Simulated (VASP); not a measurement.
TlBr (CsCl type) relaxed at rising pressure, in one space group throughout; other phases were not tried. The pressures are those reached. Method: PBEsol GGA, VASP's PBE PAW potentials (set 64) (plane waves; VASP).

```tsv
P (GPa)	V (Å³/atom)	k-mesh
0.05	29.899	7×7×7
5.01	26.273	7×7×7
10.00	24.219	7×7×7
20.00	21.667	8×8×8
30.00	20.047	11×11×11
```

A change of mesh leaves a small step in the series.

Question: Fit an equation of state and predict the volume at 44.89 GPa.

Answer: Least squares on the third-order Birch-Murnaghan form, P = (3B0/2)(y⁷ − y⁵)[1 + (3/4)(B′ − 4)(y² − 1)] with y = (V0/V)^(1/3), gives V0 = 29.936 Å³/atom, B0 = 28 GPa and B′ = 4.8, and so 18.410 Å³/atom. The run gave 18.401 Å³/atom, -0.0 % from the fit.

Pressures at which the relaxation failed are left out.

The compound is TlBr in the CsCl type structure.
